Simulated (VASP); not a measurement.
The cell holds one V (bcc) (110) slab, with vacuum along c, ions free to move until forces fall under 0.03 eV/Å, no reconstruction beyond this cell, dipole correction on.

Input:

```xyz
7
Lattice="2.5933 0.0000 0.0000 -0.8644 2.4449 0.0000 0.0000 0.0000 29.6456" Properties=species:S:1:pos:R:3 pbc="T T T"
V      0.8644     1.2225     8.5631
V      2.5933     0.0000    10.5569
V      0.8644     1.2225    12.6881
V      0.0000     0.0000    14.8228
V      0.8644     1.2225    16.9575
V      0.0000     0.0000    19.0887
V      0.8644     1.2225    21.0825
```

Computed with PBE GGA, VASP's PBE PAW potentials (set 64) (plane waves; VASP). Run with 400 eV cut-off, 11×11×1 Γ-centred mesh, first-order Methfessel-Paxton smearing of 0.10 eV, potentials V_sv.

Slab and bulk use different k-meshes, so the surface energy is good to a few per cent at best.

Q: Predict its surface energy, work function, band gap (on the k-mesh).

A: 
```yaml
surface_energy: 2.39 J/m^2
work_function: 4.73 eV
band gap (on the k-mesh): none (metal, semimetal or under 0.01 eV)
```

The cell is a thin slab with vacuum, built from V (bcc): (110) face. The run is not spin-polarised, so no magnetic state was tried.
